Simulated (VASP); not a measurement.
All values below come from PBE GGA, VASP's PBE PAW potentials (set 64) (plane waves; VASP).

VASP ran on this input.

**INCAR**
```
SYSTEM = TiS2
PREC = Accurate; ENCUT = 400; LREAL = .False.
LASPH = .True.
EDIFF = 1E-6; NELM = 100; ALGO = Normal
LMAXMIX = 4
ISMEAR = 1; SIGMA = 0.1
GGA = PE
ISIF = 2
LWAVE = .False.; LCHARG = .False.
```

### KPOINTS
```
Automatic mesh
0
Gamma
8 8 4
0 0 0
```

### POSCAR
```
TiS2
1
    1.7391000000    -3.0122100000     0.0000000000
    1.7391000000     3.0122100000     0.0000000000
    0.0000000000     0.0000000000     5.8140000000
Ti S
1 2
Direct
  0.0000000000   0.0000000000   0.0000000000
  0.3333330000   0.6666670000   0.2500000000
  0.6666670000   0.3333330000   0.7500000000
```

POTCAR, in this order: Ti_sv S (PBE.64 set). Program: vasp_std.

The run wrote:

### OUTCAR
```
 ion  position               nearest neighbor table
   1  0.000  0.000  0.000-   2 2.48   3 2.48   3 2.48   2 2.48   3 2.48   2 2.48
   2  0.333  0.667  0.250-   1 2.48   1 2.48   1 2.48
   3  0.667  0.333  0.750-   1 2.48   1 2.48   1 2.48
  LATTYP: Found a hexagonal cell.
 ALAT       =     3.4782003815
 C/A-ratio  =     1.6715540688
 Subroutine PRICEL returns:
 Original cell was already a primitive cell.
 Subroutine GETGRP returns: Found 12 space group operations
The static configuration has the point symmetry D_3d.
The dynamic configuration has the point symmetry D_3d.
 Subroutine INISYM returns: Found 12 space group operations
 Subroutine IBZKPT returns following result:
 Found     35 irreducible k-points:

 Following reciprocal coordinates:
            Coordinates               Weight
  0.000000  0.000000  0.000000      1.000000
  0.125000  0.000000  0.000000      6.000000
  0.250000  0.000000  0.000000      6.000000
  0.375000 -0.000000  0.000000      6.000000
  0.500000  0.000000  0.000000      3.000000
  0.125000  0.125000  0.000000      6.000000
  0.250000  0.125000  0.000000     12.000000
  0.375000  0.125000  0.000000     12.000000
  0.250000  0.250000  0.000000      6.000000
  0.375000  0.250000  0.000000      6.000000
  0.000000  0.000000  0.250000      2.000000
  0.125000  0.000000  0.250000      6.000000
  0.000000  0.125000  0.250000      6.000000
  0.250000  0.000000  0.250000      6.000000
  0.000000  0.250000  0.250000      6.000000
  0.375000 -0.000000  0.250000      6.000000
 -0.000000  0.375000  0.250000      6.000000
  0.500000  0.000000  0.250000      6.000000
  0.125000  0.125000  0.250000     12.000000
  0.250000  0.125000  0.250000     12.000000
 -0.125000  0.375000  0.250000     12.000000
  0.375000  0.125000  0.250000     12.000000
 -0.125000  0.500000  0.250000     12.000000
  0.250000  0.250000  0.250000     12.000000
  0.375000  0.250000  0.250000     12.000000
  0.000000  0.000000  0.500000      1.000000
  0.125000  0.000000  0.500000      6.000000
  0.250000  0.000000  0.500000      6.000000
  0.375000 -0.000000  0.500000      6.000000
  0.500000  0.000000  0.500000      3.000000
  0.125000  0.125000  0.500000      6.000000
  0.250000  0.125000  0.500000     12.000000
  0.375000  0.125000  0.500000     12.000000
  0.250000  0.250000  0.500000      6.000000
  0.375000  0.250000  0.500000      6.000000
   k-points           NKPTS =     35   k-points in BZ     NKDIM =     35   number of bands    NBANDS=     16
   number of dos      NEDOS =    301   number of ions     NIONS =      3
   total plane-waves  NPLWV =  23040
   dimension x,y,z NGX =    24 NGY =   24 NGZ =   40
   dimension x,y,z NGXF=    48 NGYF=   48 NGZF=   80
   ions per type =               1   2
   PREC   = accura    normal or accurate (medium, high low for compatibility)
   ISTART =      0    job   : 0-new  1-cont  2-samecut
   ICHARG =      2    charge: 1-file 2-atom 10-const
   ISPIN  =      1    spin polarized calculation?
   LNONCOLLINEAR =      F non collinear calculations
   LSORBIT =      F    spin-orbit coupling
   INIWAV =      1    electr: 0-lowe 1-rand  2-diag
   ENCUT  =  400.0 eV  29.40 Ry    5.42 a.u.   5.67  5.67  9.48*2*pi/ulx,y,z
   NELM   =    100;   NELMIN=  2; NELMDL= -5     # of ELM steps
   EDIFF  = 0.1E-05   stopping-criterion for ELM
   LREAL  =      F    real-space projection
   NLSPLINE    = F    spline interpolate recip. space projectors
   LMAXMIX     =    4 max onsite mixed and CHGCAR
   VOSKOWN=      0    Vosko Wilk Nusair interpolation
   EDIFFG = 0.1E-04   stopping-criterion for IOM
   NSW    =      0    number of steps for IOM
...
```

File OSZICAR:
```
       N       E                     dE             d eps       ncg     rms          rms(c)
DAV:   1     0.181033300705E+03    0.18103E+03   -0.10348E+04  1120   0.124E+03
DAV:   2    -0.721290128933E+01   -0.18825E+03   -0.18650E+03  1304   0.338E+02
DAV:   3    -0.236421994973E+02   -0.16429E+02   -0.15964E+02  1752   0.966E+01
DAV:   4    -0.240318011707E+02   -0.38960E+00   -0.38951E+00  1488   0.152E+01
DAV:   5    -0.240510330030E+02   -0.19232E-01   -0.19231E-01  1808   0.271E+00    0.140E+01
DAV:   6    -0.212949467194E+02    0.27561E+01   -0.49034E+01  1608   0.527E+01    0.127E+01
DAV:   7    -0.202921389681E+02    0.10028E+01   -0.30277E+01  1608   0.368E+01    0.593E+00
DAV:   8    -0.199446808388E+02    0.34746E+00   -0.53209E+00  1440   0.174E+01    0.326E+00
DAV:   9    -0.198711589344E+02    0.73522E-01   -0.48674E-01  1448   0.541E+00    0.757E-01
DAV:  10    -0.198702636392E+02    0.89530E-03   -0.28818E-02  1424   0.141E+00    0.456E-01
DAV:  11    -0.198754656649E+02   -0.52020E-02   -0.38956E-02  1632   0.127E+00    0.528E-01
DAV:  12    -0.198705810296E+02    0.48846E-02   -0.34311E-02  1664   0.122E+00    0.525E-02
DAV:  13    -0.198706445798E+02   -0.63550E-04   -0.49069E-04  1232   0.183E-01    0.345E-02
DAV:  14    -0.198706333793E+02    0.11200E-04   -0.52573E-05  1544   0.584E-02    0.145E-02
DAV:  15    -0.198706302329E+02    0.31464E-05   -0.32665E-05  1680   0.318E-02    0.266E-03
DAV:  16    -0.198706304770E+02   -0.24413E-06   -0.10167E-06   760   0.800E-03
   1 F= -.19870630E+02 E0= -.19870890E+02  d E =0.777425E-03
```

File OUTCAR:
```
------------------------ aborting loop because EDIFF is reached ----------------------------------------
  FORCE on cell =-STRESS in cart. coord.  units (eV):
  Direction    XX          YY          ZZ          XY          YZ          ZX
  --------------------------------------------------------------------------------------
  Total       -1.9537218     -1.9537223     -1.6121555     -0.0000000      0.0000000      0.0000000
  in kB      -51.3876161    -51.3876312    -42.4035951     -0.0000000      0.0000000      0.0000000
  external PRESSURE =     -48.3929475 kB  Pullay stress =       0.0000000 kB
  volume of cell :       60.91
      direct lattice vectors                 reciprocal lattice vectors
     1.739100000 -3.012210000  0.000000000     0.287505031 -0.165991083  0.000000000
     1.739100000  3.012210000  0.000000000     0.287505031  0.165991083  0.000000000
     0.000000000  0.000000000  5.814000000     0.000000000  0.000000000  0.171998624
  FREE ENERGIE OF THE ION-ELECTRON SYSTEM (eV)
  ---------------------------------------------------
  free  energy   TOTEN  =       -19.8706304770 eV

  energy  without entropy=      -19.8714079019  energy(sigma->0) =      -19.87088962
```
(Selected blocks of OUTCAR.)

The compound is TiS2 in the 1T layered structure. The cell was not relaxed at this level.
